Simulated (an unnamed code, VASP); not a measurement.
# Be2TeF: VASP beside the unnamed code

Contents of INCAR:

```
ALGO = Normal ; EDIFF = 1E-6
ENCUT = 520 ; GGA = PE
ISIF = 2 ; ISMEAR = 0
LASPH = T ; LCHARG = F
LREAL = F ; LWAVE = F
NBANDS = 16 ; NELM = 100
PREC = Accurate ; SIGMA = 0.1
```

File KPOINTS:

```
k-points
0
Gamma
  6 6 4
```

The input POSCAR:

```
Be2TeF
1.0
    3.1600000000      0.0000000000      0.0000000000
   -1.5800000000      2.7366402800      0.0000000000
    0.0000000000      0.0000000000      6.1222492900
Be Te F
2 1 1
Direct
    0.0000000000      0.0000000000      0.3960962500
    0.3333333300      0.6666666700      0.7390621200
    0.0000000000      0.0000000000      0.0000000000
    0.3333333300      0.6666666700      0.4855605200
```

Input for the unnamed code:

```yaml
crystal:
  lattice:
    - [3.16, 0.0, 0.0]
    - [-1.58, 2.73664028, 0.0]
    - [0.0, 0.0, 6.12224929]
  atoms:
    - { symbol: Be, position: [0.0, 0.0, 0.39609625] }
    - { symbol: Be, position: [0.33333333, 0.66666667, 0.73906212] }
    - { symbol: Te, position: [0.0, 0.0, 0.0] }
    - { symbol: F, position: [0.33333333, 0.66666667, 0.48556052] }
basis:
  ecutwfc: 420
kpoints:
  mp_grid: { grid: [6, 6, 4] }
hamiltonian:
  xc: pbe
scf:
  occupations: { method: gaussian, width: 0.1 }
  lower_state_search: "off"
output:
  forces: true
  stress: true
  eigenvalues: true
```

Alike in both runs: task single point; functional PBE; k mesh 6 × 6 × 4; occupations gaussian, width 0.1 eV; no spin polarisation.

```csv
,VASP,unnamed code
version,VASP 6.6.1,unnamed code
potentials or method,"VASP PAW PBE potentials, release 64 (Be, Te, F)","scalar-relativistic, plane waves, PAW"
plane-wave cutoff (eV),520,420
valence electrons in the cell,17,27
```

|  | VASP | unnamed code | unnamed code less VASP |
| --- | --- | --- | --- |
| gap on the k mesh at the Fermi level (eV) | none | none | - |
| pressure (GPa) | 18.3 | 18.2 | -0.12 |
| largest component of the traceless stress (GPa) | 13.40 | 13.70 | +0.299 |
| rms of the force components (eV/Å) | 0.730 | 0.714 | -0.0158 |

Atom by atom the forces differ by 0.018 eV/Å (rms over components). A gap of «none» marks a metal or a gap that the smearing closes. The two sets of potentials don't hold the same shells in valence.

Caveats: the k mesh is coarse (spacing up to 0.38 Å⁻¹), so the values aren't converged; so large a pressure means that the cell lies far from this level's equilibrium, or that cutoff or potentials fall short (VASP); an odd number of electrons without spin polarisation forces a metal; a magnetic or distorted state may lie lower. The runs have no spin-orbit coupling, so splittings on Te are missing.

Run times:

|  | VASP | unnamed code |
| --- | --- | --- |
| wall time | not given | 1.9 s |
| run on | 1 core | 1 thread |
| processor | Intel Xeon Platinum 8259CL (Skylake/Cascade Lake) | Intel Xeon Platinum 8488C (Sapphire Rapids) |
| launch command | `mpirun -np 1 vasp_std > vasp.out` | `dft run input.yaml --threads 1 --pin off --max-ram 2048MiB --backend cpu --events-out ev --progress --plain --runs-dir out` |

Each time is that of a single run on a host shared with other jobs, which can slow it. A run may also have computed things that aren't shown. The unnamed code was a development build.
